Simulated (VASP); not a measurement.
A cell of KCl (rock salt) near equilibrium:

```xyz
2
Lattice="0.0000 3.1920 3.1920 3.1920 0.0000 3.1920 3.1920 3.1920 0.0000" Properties=species:S:1:pos:R:3 pbc="T T T"
K      0.0000     0.0000     0.0000
Cl     3.1920     3.1920     3.1920
```

These are PBE GGA, VASP's PBE PAW potentials (set 64) (plane waves; VASP 6.6.1) values and carry that method's errors.

| run | ΔE (meV/atom) | σxx | σyy | σzz | largest shear component, with its sign (GPa) | gap (eV) |
|---|---|---|---|---|---|---|
| as it is | 0.0 | -0.02 | -0.02 | -0.02 | 0.00 | 5.04 |
| after one change | 0.5 | 0.04 | 0.04 | 0.37 | 0.00 | 5.07 |
Stress is in GPa, positive when the cell is compressed; gaps are those on the k-mesh, and 0.00 means metallic.

Task: Name the change that produced these shifts.
A. uniaxial strain of -1.0 % along z
B. biaxial strain of +1.5 % in the yz plane
C. biaxial strain of -3.0 % in the yz plane
D. biaxial strain of -1.5 % in the yz plane

Result: A, uniaxial strain of -1.0 % along z

The compound is KCl in the rock salt structure.
